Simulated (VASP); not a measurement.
OSZICAR of a VASP run on AuAl₂ (atoms displaced from the space group 225 structure):

OSZICAR:
```
       N       E                     dE             d eps       ncg     rms          rms(c)
DAV:   1     0.627243030220E+02    0.62724E+02   -0.49213E+03    24   0.657E+02
DAV:   2     0.722818910122E+01   -0.55496E+02   -0.52997E+02    32   0.146E+02
DAV:   3     0.590091149714E+01   -0.13273E+01   -0.12743E+01    32   0.209E+01
DAV:   4     0.582814338830E+01   -0.72768E-01   -0.68306E-01    36   0.347E+00
DAV:   5     0.582294043017E+01   -0.52030E-02   -0.51535E-02    40   0.593E-01    0.116E+01
DAV:   6     0.808315296008E+01    0.22602E+01   -0.19933E+01    28   0.336E+01    0.414E+00
DAV:   7     0.831521168982E+01    0.23206E+00   -0.14966E+00    24   0.914E+00    0.258E+00
DAV:   8     0.834306197793E+01    0.27850E-01   -0.11829E-01    36   0.172E+00    0.166E+00
DAV:   9     0.833935387574E+01   -0.37081E-02   -0.33489E-02    32   0.136E+00    0.828E-01
DAV:  10     0.833711627591E+01   -0.22376E-02   -0.70619E-02    36   0.663E-01    0.482E-01
DAV:  11     0.833612557451E+01   -0.99070E-03   -0.87970E-03    40   0.423E-01    0.138E-01
DAV:  12     0.833586002289E+01   -0.26555E-03   -0.42168E-04    36   0.110E-01    0.947E-02
DAV:  13     0.833541488637E+01   -0.44514E-03   -0.51390E-04    32   0.172E-01    0.292E-02
DAV:  14     0.833538227716E+01   -0.32609E-04   -0.42812E-05    28   0.458E-02    0.242E-02
DAV:  15     0.833537727925E+01   -0.49979E-05   -0.13508E-05    32   0.258E-02    0.931E-03
DAV:  16     0.833537474155E+01   -0.25377E-05   -0.44785E-06    40   0.142E-02    0.579E-03
DAV:  17     0.833537381430E+01   -0.92725E-06   -0.93893E-07    24   0.640E-03
   1 F= 0.83353738E+01 E0= 0.84161699E+01  d E =-.161592E+00
```

Which electronic solver shows in the log?

It is blocked Davidson (ALGO = Normal, or the opening steps of other solvers). The INCAR had ALGO = Normal.

Can the final energy be trusted as converged?

Only as self-consistent: the electronic cycle met its threshold, but a single k-point is far too few for a metal in so small a cell, so the energy itself can't be trusted. The run stopped with EDIFF = 1E-6, NELM = 100 (PBE GGA, plane waves, VASP's PBE PAW potentials (set 64)).

The structure is a typed AuAl2 crystal. The cell was not relaxed at this level, atoms are displaced from their ideal sites. The k-mesh is coarse (spacing up to 1.81 per Å, 2π included), so the numbers are not converged in it. The run is one of a series of settings (KPOINTS 1×1×1 Γ-centred mesh against the base run), some of them coarse on purpose. The electron count is odd and the run is not spin-polarised, which forces a metal.
